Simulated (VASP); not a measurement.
All values below come from PBEsol GGA, VASP's PBE PAW potentials (set 64) (plane waves; VASP 6.6.1).

VASP input:

**KPOINTS**
```
Automatic mesh
0
Gamma
7 7 7
0 0 0
```

POSCAR:
```
Ge
1
    0.0000000000     2.8290000000     2.8290000000
    2.8290000000     0.0000000000     2.8290000000
    2.8290000000     2.8290000000     0.0000000000
Ge
2
Direct
  0.0000000000   0.0000000000   0.0000000000
  0.2500000000   0.2500000000   0.2500000000
```

INCAR:
```
! general
SYSTEM =Ge
PREC   =Accurate
ENCUT  =400
LREAL  =.FALSE.
LASPH  =.TRUE.

! electronic loop
EDIFF  =1E-6
NELM   =100
ALGO   =Normal
LMAXMIX=4

! smearing
ISMEAR =0
SIGMA  =0.05

! functional
GGA    =PS

! ions
IBRION =2
NSW    =60
ISIF   =3
EDIFFG =-0.01

! output
LWAVE  =.FALSE.
LCHARG =.FALSE.
```

POTCAR, in this order: Ge_d (PBE.64 set). Program: vasp_std.

The resulting files:

**OUTCAR**
```
 ion  position               nearest neighbor table
   1  0.000  0.000  0.000-   2 2.45   2 2.45   2 2.45   2 2.45
   2  0.250  0.250  0.250-   1 2.45   1 2.45   1 2.45   1 2.45
  LATTYP: Found a face centered cubic cell.
 ALAT       =     5.6580000000
 Subroutine PRICEL returns:
 Original cell was already a primitive cell.
 Subroutine GETGRP returns: Found 48 space group operations
The static configuration has the point symmetry T_d .
 The point group associated with its full space group is O_h .
The dynamic configuration has the point symmetry T_d .
 Subroutine INISYM returns: Found 48 space group operations
 Subroutine IBZKPT returns following result:
 Found     20 irreducible k-points:

 Following reciprocal coordinates:
            Coordinates               Weight
  0.000000  0.000000  0.000000      1.000000
  0.142857  0.000000  0.000000      8.000000
  0.285714  0.000000  0.000000      8.000000
  0.428571  0.000000  0.000000      8.000000
  0.142857  0.142857  0.000000      6.000000
  0.285714  0.142857  0.000000     24.000000
  0.428571  0.142857  0.000000     24.000000
 -0.428571  0.142857  0.000000     24.000000
 -0.285714  0.142857  0.000000     24.000000
 -0.142857  0.142857  0.000000     12.000000
  0.285714  0.285714  0.000000      6.000000
  0.428571  0.285714  0.000000     24.000000
 -0.428571  0.285714  0.000000     24.000000
 -0.285714  0.285714  0.000000     12.000000
  0.428571  0.428571  0.000000      6.000000
 -0.428571  0.428571  0.000000     12.000000
  0.428571  0.285714  0.142857     24.000000
 -0.428571  0.285714  0.142857     48.000000
 -0.428571  0.428571  0.142857     24.000000
 -0.285714  0.428571  0.142857     24.000000
   k-points           NKPTS =     20   k-points in BZ     NKDIM =     20   number of bands    NBANDS=     18
   number of dos      NEDOS =    301   number of ions     NIONS =      2
   total plane-waves  NPLWV =  21952
   dimension x,y,z NGX =    28 NGY =   28 NGZ =   28
   dimension x,y,z NGXF=    56 NGYF=   56 NGZF=   56
   ions per type =               2
   PREC   = accura    normal or accurate (medium, high low for compatibility)
   ISTART =      0    job   : 0-new  1-cont  2-samecut
   ICHARG =      2    charge: 1-file 2-atom 10-const
   ISPIN  =      1    spin polarized calculation?
   LNONCOLLINEAR =      F non collinear calculations
   LSORBIT =      F    spin-orbit coupling
   INIWAV =      1    electr: 0-lowe 1-rand  2-diag
   ENCUT  =  400.0 eV  29.40 Ry    5.42 a.u.   6.52  6.52  6.52*2*pi/ulx,y,z
   NELM   =    100;   NELMIN=  2; NELMDL= -5     # of ELM steps
   EDIFF  = 0.1E-05   stopping-criterion for ELM
   LREAL  =      F    real-space projection
   NLSPLINE    = F    spline interpolate recip. space projectors
   LMAXMIX     =    4 max onsite mixed and CHGCAR
   VOSKOWN=      0    Vosko Wilk Nusair interpolation
   EDIFFG = -.1E-01   stopping-criterion for IOM
   NSW    =     60    number of steps for IOM
   NBLOCK =      1;   KBLOCK =     60    inner block; outer block
   IBRION =      2    ionic relax: 0-MD 1-quasi-New 2-CG
   NFREE  =      1    steps in history (QN), initial steepest desc. (CG)
   ISIF   =      3    stress and relaxation
   ISYM   =      2    0-nonsym 1-usesym 2-fastsym
   TEIN   =    0.0    initial temperature
   TEBEG  =    0.0;   TEEND  =   0.0 temperature during run
   SMASS  =  -3.00    Nose mass-parameter (am)
   PSTRESS=    0.0 pullay stress
   NELECT =      28.0000    total number of electrons
   EFERMI =   0.00;   METHOD = LEGACY
   ISMEAR =     0;   SIGMA  =   0.05  broadening in eV -4-tet -1-fermi 0-gaus
   IALGO  =     38    algorithm
   LDIAG  =      T    sub-space diagonalisation (order eigenvalues)
   IMIX   =      4    mixing-type and parameters
     AMIX     =   0.40;   BMIX     =  1.00
...
```

### OSZICAR
```
       N       E                     dE             d eps       ncg     rms          rms(c)
DAV:   1     0.142447990775E+03    0.14245E+03   -0.13493E+04   752   0.371E+03
DAV:   2     0.783700548858E+01   -0.13461E+03   -0.13219E+03   720   0.458E+02
DAV:   3    -0.951522290255E+01   -0.17352E+02   -0.17191E+02   790   0.135E+02
DAV:   4    -0.999615255149E+01   -0.48093E+00   -0.48028E+00   812   0.261E+01
DAV:   5    -0.100039660268E+02   -0.78135E-02   -0.78126E-02   784   0.337E+00    0.328E+00
DAV:   6    -0.990222755163E+01    0.10174E+00   -0.38685E-02   852   0.262E+00    0.189E+00
DAV:   7    -0.984976573176E+01    0.52462E-01   -0.75709E-02   738   0.281E+00    0.160E-01
DAV:   8    -0.985086395571E+01   -0.10982E-02   -0.80121E-03   828   0.143E+00    0.500E-02
DAV:   9    -0.985097913999E+01   -0.11518E-03   -0.32791E-04   830   0.309E-01    0.132E-02
DAV:  10    -0.985098781382E+01   -0.86738E-05   -0.21941E-05   820   0.582E-02    0.544E-03
DAV:  11    -0.985098938687E+01   -0.15730E-05   -0.22487E-06   636   0.139E-02    0.113E-03
DAV:  12    -0.985098922927E+01    0.15760E-06   -0.60090E-07   402   0.163E-02
   1 F= -.98509892E+01 E0= -.98508586E+01  d E =-.985099E+01
       N       E                     dE             d eps       ncg     rms          rms(c)
DAV:   1    -0.985680531183E+01   -0.58159E-02   -0.80537E-02   952   0.592E+00    0.444E-01
DAV:   2    -0.985255095505E+01    0.42544E-02   -0.59967E-03   934   0.160E+00    0.220E-01
DAV:   3    -0.985119894715E+01    0.13520E-02   -0.22720E-03   940   0.873E-01    0.520E-02
DAV:   4    -0.985109562342E+01    0.10332E-03   -0.27435E-04   922   0.346E-01    0.105E-02
DAV:   5    -0.985109364517E+01    0.19783E-05   -0.22226E-05   786   0.942E-02    0.791E-03
DAV:   6    -0.985109300413E+01    0.64104E-06   -0.13247E-06   414   0.244E-02
   2 F= -.98510930E+01 E0= -.98509735E+01  d E =-.103775E-03
```

### OUTCAR
```
------------------------ aborting loop because EDIFF is reached ----------------------------------------
  FORCE on cell =-STRESS in cart. coord.  units (eV):
  Direction    XX          YY          ZZ          XY          YZ          ZX
  --------------------------------------------------------------------------------------
  Total       -0.0170869     -0.0170869     -0.0170869      0.0000000      0.0000000      0.0000000
  in kB       -0.6019747     -0.6019747     -0.6019747      0.0000000      0.0000000      0.0000000
  external PRESSURE =      -0.6019747 kB  Pullay stress =       0.0000000 kB
  volume of cell :       45.48
      direct lattice vectors                 reciprocal lattice vectors
    -0.000000000  2.833054593  2.833054593    -0.176487951  0.176487951  0.176487951
     2.833054593  0.000000000  2.833054593     0.176487951 -0.176487951  0.176487951
     2.833054593  2.833054593  0.000000000     0.176487951  0.176487951 -0.176487951
 POSITION                                       TOTAL-FORCE (eV/Angst)
 -----------------------------------------------------------------------------------
      2.83305      2.83305      0.00000         0.000000      0.000000      0.000000
      1.41653      1.41653      1.41653        -0.000000     -0.000000     -0.000000
 -----------------------------------------------------------------------------------
    total drift:                                0.000000      0.000000      0.000000
  FREE ENERGIE OF THE ION-ELECTRON SYSTEM (eV)
  ---------------------------------------------------
  free  energy   TOTEN  =        -9.8510930041 eV

  energy  without entropy=       -9.8508540001  energy(sigma->0) =       -9.85097350

 reached required accuracy - stopping structural energy minimisation
```
(Selected blocks of OUTCAR.)

### CONTCAR
```
Ge
   1.00000000000000
    -0.0000000000000000    2.8330545932841313    2.8330545932841313
     2.8330545932841313    0.0000000000000000    2.8330545932841313
     2.8330545932841313    2.8330545932841313    0.0000000000000000
  Ge
     2
Direct
     0.0000000000000000    0.0000000000000000    1.0000000000000000
     0.2500000000000000    0.2500000000000000    0.2500000000000000
```

### OUTCAR
```
 val. band max:        4.8228018116   @ k =   0.0000   0.0000   0.0000

 cond. band min:       4.9741258120   @ k =   0.4286   0.0000   0.0000


 Fermi energy:         4.8392612715

 k-point     1 :       0.0000    0.0000    0.0000
  band No.  band energies     occupation
      1     -19.9254      2.00000
      2     -19.9254      2.00000
      3     -19.9254      2.00000
      4     -19.8897      2.00000
      5     -19.8897      2.00000
      6     -19.6802      2.00000
      7     -19.6802      2.00000
      8     -19.6802      2.00000
      9     -19.6665      2.00000
     10     -19.6665      2.00000
     11      -7.9407      2.00000
     12       4.7767      1.92328
     13       4.8228      1.35871
     14       4.8228      1.35846
     15       4.8228      1.35846
     16       7.3512      0.00000
     17       7.3513      0.00000
     18       7.3513      0.00000

 k-point     2 :       0.1429    0.0000    0.0000
  band No.  band energies     occupation
      1     -19.9349      2.00000
      2     -19.9349      2.00000
      3     -19.9221      2.00000
      4     -19.8754      2.00000
      5     -19.8754      2.00000
      6     -19.6938      2.00000
      7     -19.6938      2.00000
      8     -19.6836      2.00000
      9     -19.6546      2.00000
     10     -19.6546      2.00000
     11      -7.6931      2.00000
     12       2.0967      2.00000
     13       4.4084      2.00000
     14       4.4084      2.00000
     15       5.7806      0.00000
     16       7.9037      0.00000
     17       7.9037      0.00000
     18       8.5309      0.00000

 k-point     3 :       0.2857    0.0000    0.0000
  band No.  band energies     occupation
      1     -19.9452      2.00000
      2     -19.9452      2.00000
      3     -19.9147      2.00000
      4     -19.8570      2.00000
      5     -19.8570      2.00000
      6     -19.7080      2.00000
      7     -19.7080      2.00000
      8     -19.6921      2.00000
      9     -19.6441      2.00000
...
```

The compound is Ge in the diamond structure. This run relaxes it. Symmetry was kept, so distortions that lower it aren't found. The printed band edges don't mark a true gap: at Γ, bands 13 to 15 meet at 4.8228 eV and are all partly filled, so this run finds Ge gapless, though real Ge is a semiconductor.
